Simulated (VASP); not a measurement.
# Driving VASP from ASE on SiNi3, part 2 of 3

Do ASE scripts that read SiNi3 from different structure formats give one answer, and do several routes find one equilibrium volume? All runs use LDA. Left out of this account: 1 further run (self-consistent run: a reference on another mesh). The start is a computed cell from the Materials Project.

VASP 6.6.1; LDA, spin-polarised from a ferromagnetic start; plane waves and PAW (Si, Ni).

So far. Step 2 (A single point (LDA, through ASE)): The pressure is -7.55 GPa and the largest force 0.000 eV/Å, so the cell is not at a minimum at these settings. Step 3 (Self-consistent run (LDA, through ASE)): The energy lies +0.32 meV an atom from the first script, on another mesh.

## 4. Full relaxation (LDA, through ASE)

Properties are meant for the cell that this level of theory prefers, so cell and atoms are relaxed first (ISIF = 3) until forces and stress are small; EDIFFG sets the threshold.

The input, run.py:

```python
import numpy as np
from ase.calculators.vasp import Vasp
from ase import Atoms

atoms = Atoms(['Si', 'Ni', 'Ni', 'Ni'],
              cell=[[3.46374006, 0.0, 0.0], [0.0, 3.46374006, 0.0], [0.0, 0.0, 3.46374006]],
              scaled_positions=[[0.0, 0.0, 0.0], [0.0, 0.5, 0.5], [0.5, 0.5, 0.0], [0.5, 0.0, 0.5]],
              pbc=True)

calc = Vasp(
    xc='lda',
    pp='LDA',
    prec='Accurate',
    encut=400,
    ediff=1e-06,
    nelm=100,
    ismear=-1,
    sigma=0.05,
    lreal=False,
    algo='Normal',
    nbands=27,
    ispin=2,
    lasph=True,
    lmaxmix=4,
    lorbit=11,
    lwave=False,
    lcharg=False,
    kpar=4,
    ibrion=2,
    nsw=60,
    isif=3,
    ediffg=-0.01,
    pp_version='64',
    setups={'Si': '', 'Ni': ''},
    kpts=(9, 9, 9),
    gamma=True,
    txt='vasp.out',
    magmom=[0.0, 1.0, 1.0, 1.0],
)
atoms.calc = calc

print("energy (eV):", round(atoms.get_potential_energy(), 6))
print("Fermi level (eV):", round(calc.get_fermi_level(), 4))
print("forces (eV/A):")
print(np.round(atoms.get_forces(), 4))
print("stress (GPa, Voigt, tension positive):", np.round(atoms.get_stress() * 160.21766, 3))
print("magnetic moment (muB):", round(atoms.get_magnetic_moment(), 3))
print("cell (A, degrees):", np.round(atoms.cell.cellpar(), 4))
print("volume (A^3):", round(atoms.get_volume(), 4))
print("positions:")
print(np.round(atoms.get_scaled_positions(), 5))
```

PAW data sets: Si and Ni (LDA family, release 64).

Command:

```console
> export ASE_VASP_COMMAND="mpirun -np 4 vasp_std"
> python run.py
```

The program printed:

```text
energy (eV): -27.932271
Fermi level (eV): 11.4969
forces (eV/A):
[[-0.  0.  0.]
 [ 0. -0.  0.]
 [-0.  0.  0.]
 [-0. -0.  0.]]
stress (GPa, Voigt, tension positive): [ 0.144  0.144  0.144 -0.    -0.    -0.   ]
magnetic moment (muB): -0.0
cell (A, degrees): [ 3.4274  3.4274  3.4274 90.     90.     90.    ]
volume (A^3): 40.2618
positions:
[[0.  0.  0. ]
 [0.  0.5 0.5]
 [0.5 0.5 0. ]
 [0.5 0.  0.5]]
```

Elapsed: 12 s, on 4 MPI ranks of Intel Xeon 6975P-C (Granite Rapids), shared host; peak memory 0.63 GiB.

The INCAR that ASE wrote:

```
ENCUT = 400.000000
SIGMA = 0.050000
EDIFF = 1.00e-06
EDIFFG = -1.00e-02
ALGO = Normal
PREC = Accurate
IBRION = 2
ISIF = 3
ISMEAR = -1
ISPIN = 2
KPAR = 4
LMAXMIX = 4
LORBIT = 11
NBANDS = 27
NELM = 100
NSW = 60
MAGMOM = 1*0.0000 3*1.0000
LASPH = .TRUE.
LCHARG = .FALSE.
LWAVE = .FALSE.
LREAL = .FALSE.
```

ASE turned this into the KPOINTS:

```
KPOINTS created by Atomic Simulation Environment
0
Gamma
9 9 9
0 0 0
```

VASP's own log, vasp.out:

```text
[... set-up lines as in an earlier step ...]
 entering main loop
       N       E                     dE             d eps       ncg     rms          rms(c)
[... 13 cycles as in an earlier step ...]
   1 F= -.27907831E+02 E0= -.27900102E+02  d E =-.279078E+02  mag=     0.0007
 curvature:   0.00 expect dE= 0.000E+00 dE for cont linesearch  0.000E+00
 trial: gam= 0.00000 g(F)=  0.000E+00 g(S)=  0.139E+00 ort = 0.000E+00 (trialstep = 0.100E+01)
 search vector abs. value=  0.139E+00
 bond charge predicted
       N       E                     dE             d eps       ncg     rms          rms(c)
DAV:   1    -0.308672858380E+02   -0.29595E+01   -0.24656E+01  4008   0.741E+01    0.154E+01
DAV:   2    -0.300273896669E+02    0.83990E+00   -0.16981E+01  4488   0.809E+01    0.106E+01
DAV:   3    -0.279939678059E+02    0.20334E+01   -0.56060E+00  4526   0.418E+01    0.266E+00
DAV:   4    -0.279013142851E+02    0.92654E-01   -0.11793E-01  5162   0.363E+00    0.104E+00
DAV:   5    -0.278856271022E+02    0.15687E-01   -0.83286E-03  5746   0.103E+00    0.325E-01
DAV:   6    -0.278853674218E+02    0.25968E-03   -0.23860E-03  3924   0.430E-01    0.789E-02
DAV:   7    -0.278853805145E+02   -0.13093E-04   -0.13229E-04  5084   0.124E-01    0.338E-02
DAV:   8    -0.278853732968E+02    0.72177E-05   -0.13886E-05  5112   0.458E-02    0.127E-02
DAV:   9    -0.278853727972E+02    0.49959E-06   -0.13942E-06  2964   0.121E-02
   2 F= -.27885373E+02 E0= -.27878179E+02  d E =0.224584E-01  mag=     0.0000
 trial-energy change:    0.022458  1 .order    0.030117   -0.138662    0.198896
 step:   0.4444(harm=  0.4108)  dis= 0.00000  next Energy=   -27.939313 (dE=-0.315E-01)
 bond charge predicted
       N       E                     dE             d eps       ncg     rms          rms(c)
DAV:   1    -0.289224365178E+02   -0.10371E+01   -0.78307E+00  3972   0.442E+01    0.889E+00
DAV:   2    -0.289106845013E+02    0.11752E-01   -0.82014E+00  4532   0.486E+01    0.690E+00
DAV:   3    -0.279629834535E+02    0.94770E+00   -0.18308E+00  4526   0.264E+01    0.149E+00
DAV:   4    -0.279446558763E+02    0.18328E-01   -0.70584E-02  4000   0.164E+00    0.674E-01
DAV:   5    -0.279398499546E+02    0.48059E-02   -0.42365E-03  5436   0.112E+00    0.146E-01
DAV:   6    -0.279397389797E+02    0.11097E-03   -0.86245E-04  4158   0.268E-01    0.454E-02
DAV:   7    -0.279397660925E+02   -0.27113E-04   -0.66202E-05  5249   0.706E-02    0.226E-02
DAV:   8    -0.279397661374E+02   -0.44869E-07   -0.22389E-06  2957   0.164E-02
   3 F= -.27939766E+02 E0= -.27932271E+02  d E =-.319349E-01  mag=     0.0000
 curvature:  -0.20 expect dE=-0.971E-05 dE for cont linesearch -0.971E-05
 trial: gam=-0.01815 g(F)=  0.216E-64 g(S)=  0.474E-04 ort = 0.256E-02 (trialstep = 0.889E+00)
 search vector abs. value=  0.163E-07
 reached required accuracy - stopping structural energy minimisation
```

Parts of OUTCAR (step 4):

```text
The static configuration has the point symmetry O_h .

 Found     35 irreducible k-points:

   NELECT =      34.0000    total number of electrons

 E-fermi :  11.4969

 spin component 1
 k-point     1 :       0.0000    0.0000    0.0000
  band No.  band energies     occupation
    ...
     12      10.5717      1.00000
     13      10.5717      1.00000
     14      10.8295      1.00000
     15      10.8295      1.00000
     16      11.1775      0.99832
     17      11.5254      0.36093
     18      11.5254      0.36093
     19      11.5254      0.36093
     20      16.9555      0.00000
     21      18.2053      0.00000
    ...

 k-point     2 :       0.1111    0.0000    0.0000
  band No.  band energies     occupation
    ...
     12      10.6450      1.00000
     13      10.6450      1.00000
     14      10.8322      1.00000
     15      10.8362      1.00000
     16      11.1106      0.99956
     17      11.5256      0.36014
     18      11.8428      0.00099
     19      11.8428      0.00099
     20      17.2218      0.00000
     21      18.1611      0.00000
    ...

 k-point     3 :       0.2222    0.0000    0.0000
  band No.  band energies     occupation
    ...
     12      10.5147      1.00000
     13      10.5147      1.00000
     14      10.6543      1.00000
     15      10.8106      1.00000
     16      10.9412      0.99999
     17      11.5260      0.35814
     18      12.7161      0.00000
     19      12.7161      0.00000
     20      17.3353      0.00000
     21      18.0370      0.00000
    ...

 k-point     4 :       0.3333    0.0000    0.0000
  band No.  band energies     occupation
    ...
     12      10.2609      1.00000
     13      10.2609      1.00000
     14      10.3636      1.00000
     15      10.5623      1.00000
     16      10.8949      0.99999
     17      11.5264      0.35627
     18      13.8723      0.00000
     19      13.8723      0.00000
     20      17.2643      0.00000
     21      17.8716      0.00000
    ...

  Total       -0.0362061     -0.0362061     -0.0362061      0.0000000     -0.0000000      0.0000000
  in kB       -1.4407855     -1.4407855     -1.4407855      0.0000000     -0.0000000      0.0000000
  external PRESSURE =      -1.4407855 kB  Pullay stress =       0.0000000 kB

  energy-cutoff  :      400.00
  volume of cell :       40.26
      direct lattice vectors                 reciprocal lattice vectors
     3.427397626  0.000000000  0.000000000     0.291766556  0.000000000  0.000000000
    -0.000000000  3.427397626 -0.000000000    -0.000000000  0.291766556  0.000000000
    -0.000000000 -0.000000000  3.427397626    -0.000000000  0.000000000  0.291766556

 POSITION                                       TOTAL-FORCE (eV/Angst)
 -----------------------------------------------------------------------------------
      0.00000      0.00000      0.00000        -0.000000      0.000000      0.000000
     -0.00000      1.71370      1.71370         0.000000     -0.000000      0.000000
      1.71370      1.71370      0.00000        -0.000000      0.000000      0.000000
      1.71370     -0.00000      1.71370        -0.000000     -0.000000      0.000000
 -----------------------------------------------------------------------------------
    total drift:                                0.000000     -0.000000     -0.000000

  FREE ENERGIE OF THE ION-ELECTRON SYSTEM (eV)
  ---------------------------------------------------
  free  energy   TOTEN  =       -27.9397661374 eV

  energy  without entropy=      -27.9247755839  energy(sigma->0) =      -27.93227086

 reached required accuracy - stopping structural energy minimisation

 total charge
# of ion       s       p       d       tot
------------------------------------------
    1        0.736   0.862   0.000   1.598
    2        0.521   0.644   8.466   9.630
    3        0.521   0.644   8.466   9.630
    4        0.521   0.644   8.466   9.630
--------------------------------------------------
tot          2.298   2.793  25.397  30.487

 magnetization (x)
# of ion       s       p       d       tot
------------------------------------------
    1        0.000   0.000   0.000   0.000
    2        0.000  -0.000   0.000   0.000
    3        0.000  -0.000   0.000   0.000
    4        0.000  -0.000   0.000   0.000
--------------------------------------------------
tot          0.000  -0.000   0.000   0.000

[... 7 parts as in an earlier step ...]

[... 6 further parts left out ...]
```

The run keeps the 48 symmetry operations of its start, so it cannot find a distortion of lower symmetry.

Relaxation path:

```csv
step,energy less that of the first step (eV),largest force (eV/Å),pressure (GPa),volume (Å³)
1,0.0000,0.0000,-7.55,41.56
2,0.0225,0.0000,11.63,38.68
3,-0.0319,0.0000,-0.14,40.26
```

```csv
"conventional cell, symmetrised",before,after,change
a (Å),3.464,3.427,-1.0 %
b (Å),3.464,3.427,-1.0 %
c (Å),3.464,3.427,-1.0 %
volume (Å³/atom),10.39,10.07,-3.1 %
```

The relaxed structure:

```xyz
4
Lattice="3.4274 0.0000 0.0000 0.0000 3.4274 0.0000 0.0000 0.0000 3.4274" Properties=species:S:1:pos:R:3 pbc="T T T"
Si    0.0000    0.0000    0.0000
Ni    0.0000    1.7137    1.7137
Ni    1.7137    1.7137    0.0000
Ni    1.7137    0.0000    1.7137
```

Numbers from this step:

```
irreducible k points            : 35
free energy (TOTEN)             : -27.94 eV
energy at zero smearing         : -27.93 eV
Fermi energy                    : 11.50 eV
pressure                        : -0.1441 GPa
SCF cycles over all ionic steps : 30
```

It ends with forces that vanish by symmetry and a pressure of -0.14 GPa.

## 5. Equation of state by an ASE loop (LDA)

An ASE loop scales the volume and fits the energies, which gives the bulk modulus from energies alone.

The input, run.py:

```python
import numpy as np
from ase.calculators.vasp import Vasp
from ase.io import read
from ase.eos import EquationOfState
from ase.units import GPa

atoms = read('structure.vasp')

calc = Vasp(
    xc='lda',
    pp='LDA',
    prec='Accurate',
    encut=400,
    ediff=1e-06,
    nelm=100,
    ismear=-1,
    sigma=0.05,
    lreal=False,
    algo='Normal',
    nbands=27,
    ispin=2,
    lasph=True,
    lmaxmix=4,
    lorbit=11,
    lwave=False,
    lcharg=False,
    kpar=4,
    isif=2,
    pp_version='64',
    setups={'Si': '', 'Ni': ''},
    kpts=(9, 9, 9),
    gamma=True,
    txt='vasp.out',
    magmom=[0.0, 1.0, 1.0, 1.0],
)
atoms.calc = calc

cell, volumes, energies = atoms.get_cell(), [], []
for x in [0.94, 0.96, 0.98, 1.0, 1.02, 1.04, 1.06]:
    atoms.set_cell(cell * x ** (1 / 3), scale_atoms=True)
    volumes.append(atoms.get_volume())
    energies.append(atoms.get_potential_energy())
    print(f"{x:.2f}  V = {volumes[-1]:.4f} A^3  E = {energies[-1]:.6f} eV")
v0, e0, b0 = EquationOfState(volumes, energies, eos="birchmurnaghan").fit()
print(f"V0 = {v0:.4f} A^3  E0 = {e0:.6f} eV  B0 = {b0 / GPa:.2f} GPa")
```

The input, structure.vasp:

```
SiNi3
1.0
    3.4637400600      0.0000000000      0.0000000000
    0.0000000000      3.4637400600      0.0000000000
    0.0000000000      0.0000000000      3.4637400600
Si Ni
1 3
Direct
    0.0000000000      0.0000000000      0.0000000000
    0.0000000000      0.5000000000      0.5000000000
    0.5000000000      0.5000000000      0.0000000000
    0.5000000000      0.0000000000      0.5000000000
```

The program printed:

```text
0.94  V = 39.0628 A^3  E = -27.894597 eV
0.96  V = 39.8940 A^3  E = -27.924661 eV
0.98  V = 40.7251 A^3  E = -27.925574 eV
1.00  V = 41.5562 A^3  E = -27.900102 eV
1.02  V = 42.3873 A^3  E = -27.851669 eV
1.04  V = 43.2185 A^3  E = -27.782541 eV
1.06  V = 44.0496 A^3  E = -27.695178 eV
V0 = 40.3284 A^3  E0 = -27.928570 eV  B0 = 257.97 GPa
```

Run time: 35 s. Hardware: 4 MPI ranks; peak memory 0.61 GiB.

The INCAR that ASE wrote:

```
ENCUT = 400.000000
SIGMA = 0.050000
EDIFF = 1.00e-06
ALGO = Normal
PREC = Accurate
ISIF = 2
ISMEAR = -1
ISPIN = 2
KPAR = 4
LMAXMIX = 4
LORBIT = 11
NBANDS = 27
NELM = 100
MAGMOM = 1*0.0000 3*1.0000
LASPH = .TRUE.
LCHARG = .FALSE.
LWAVE = .FALSE.
LREAL = .FALSE.
```

The KPOINTS that ASE wrote:

```
KPOINTS created by Atomic Simulation Environment
0
Gamma
9 9 9
0 0 0
```

vasp.out (the last of its runs):

```text
[banner, memory and clock lines left out]
running    4 mpi-ranks, on    1 nodes
 distrk:  each k-point on    1 cores,    4 groups
 distr:  one band on    1 cores,    1 groups

 POSCAR found type information on POSCAR SiNi
 POSCAR found :  2 types and       4 ions
 LDA part: xc-table for (Slater(with rela. corr.)+CA(PZ))
 , standard interpolation
 POSCAR, INCAR and KPOINTS ok, starting setup
 FFT: planning ... GRIDC
 FFT: planning ... GRID_SOFT
 FFT: planning ... GRID
 WAVECAR not read
 WARNING: random wavefunctions but no delay for mixing, default for NELMDL
 entering main loop
       N       E                     dE             d eps       ncg     rms          rms(c)
DAV:   1     0.180626879098E+03    0.18063E+03   -0.12416E+04  3812   0.137E+03
DAV:   2    -0.203109300144E+02   -0.20094E+03   -0.18760E+03  3786   0.285E+02
DAV:   3    -0.310571784651E+02   -0.10746E+02   -0.10271E+02  4236   0.845E+01
DAV:   4    -0.312494160853E+02   -0.19224E+00   -0.19183E+00  4286   0.108E+01
DAV:   5    -0.312552928418E+02   -0.58768E-02   -0.58761E-02  4511   0.170E+00    0.202E+01
DAV:   6    -0.317693200448E+02   -0.51403E+00   -0.30761E+01  4476   0.100E+02    0.189E+01
DAV:   7    -0.277784643288E+02    0.39909E+01   -0.11271E+01  4550   0.568E+01    0.369E+00
DAV:   8    -0.277199979070E+02    0.58466E-01   -0.31705E-01  4391   0.417E+00    0.140E+00
DAV:   9    -0.277059397086E+02    0.14058E-01   -0.16699E-02  5445   0.149E+00    0.635E-01
DAV:  10    -0.277044154811E+02    0.15242E-02   -0.11143E-03  4561   0.317E-01    0.348E-01
DAV:  11    -0.277033419503E+02    0.10735E-02   -0.35580E-04  4865   0.313E-01    0.836E-02
DAV:  12    -0.277033418568E+02    0.93507E-07   -0.11575E-04  4855   0.947E-02    0.501E-02
DAV:  13    -0.277033419088E+02   -0.51984E-07   -0.87107E-06  4356   0.414E-02
   1 F= -.27703342E+02 E0= -.27695178E+02  d E =-.163276E-01  mag=     0.0011
```

From OUTCAR (step 5):

```text
   ENCUT  =  400.0 eV  29.40 Ry    5.42 a.u.   5.76  5.76  5.76*2*pi/ulx,y,z

   NELECT =      34.0000    total number of electrons

 E-fermi :  10.1058

 spin component 1
 k-point     1 :       0.0000    0.0000    0.0000
  band No.  band energies     occupation
    ...
     12       9.2923      1.00000
     13       9.2923      1.00000
     14       9.5201      0.99999
     15       9.5201      0.99999
     16       9.8170      0.99691
     17      10.1205      0.42683
     18      10.1205      0.42683
     19      10.1205      0.42683
     20      14.6953      0.00000
     21      16.3811      0.00000
    ...

 k-point     2 :       0.1111    0.0000    0.0000
  band No.  band energies     occupation
    ...
     12       9.3644      1.00000
     13       9.3644      1.00000
     14       9.5223      0.99999
     15       9.5273      0.99999
     16       9.7592      0.99902
     17      10.1208      0.42555
     18      10.4206      0.00184
     19      10.4206      0.00184
     20      14.9965      0.00000
     21      16.3582      0.00000
    ...

  Total       -5.1530853     -5.1530853     -5.1530853      0.0000000      0.0000000     -0.0000000
  in kB     -187.4287351   -187.4287351   -187.4287351      0.0000000      0.0000000     -0.0000000
  external PRESSURE =    -187.4287351 kB  Pullay stress =       0.0000000 kB

 POSITION                                       TOTAL-FORCE (eV/Angst)
 -----------------------------------------------------------------------------------
      0.00000      0.00000      0.00000         0.000000      0.000000      0.000000
      0.00000      1.76584      1.76584         0.000000      0.000000      0.000000
      1.76584      1.76584      0.00000         0.000000      0.000000      0.000000
      1.76584      0.00000      1.76584         0.000000      0.000000      0.000000
 -----------------------------------------------------------------------------------
    total drift:                                0.000000     -0.000000     -0.000000

  FREE ENERGIE OF THE ION-ELECTRON SYSTEM (eV)
  ---------------------------------------------------
  free  energy   TOTEN  =       -27.7033419088 eV

  energy  without entropy=      -27.6870142718  energy(sigma->0) =      -27.69517809

 magnetization (x)
# of ion       s       p       d       tot
------------------------------------------
    1       -0.000  -0.000   0.000  -0.000
    2        0.000  -0.000   0.000   0.000
    3        0.000  -0.000   0.000   0.000
    4        0.000  -0.000   0.000   0.000
--------------------------------------------------
tot         -0.000  -0.000   0.001   0.001

[... 4 parts as in an earlier step ...]

[... 17 further parts left out ...]
```

The magnetic state follows from one typed start and may not be the lowest.

Numbers from this step:

```
bulk modulus                  : 258.0 GPa
equilibrium volume of the fit : 10.08 Å³/atom
```

The fitted volume lies +0.17 % from the relaxed one.

(Continued in part 3 of 3.)

[Lines on the potential files, build, host, timing and source positions are cut from VASP's logs without a mark.]

[Logs are printed without paths, hosts, clocks, repeated set-up lines and the standing remarks that a program may print on its own settings, such as how far it seeks lower states.]

[Hosts, paths, dates, database ids (printed as entryN), source tags and the programs' standing remarks are cut or masked in the printed files.]

[A measured line is paired with the nearest computed mode of its activity, which favours agreement.]

[In band tables of VASP the shares of atoms and orbitals are scaled to a sum of 1 inside the atoms' spheres.]
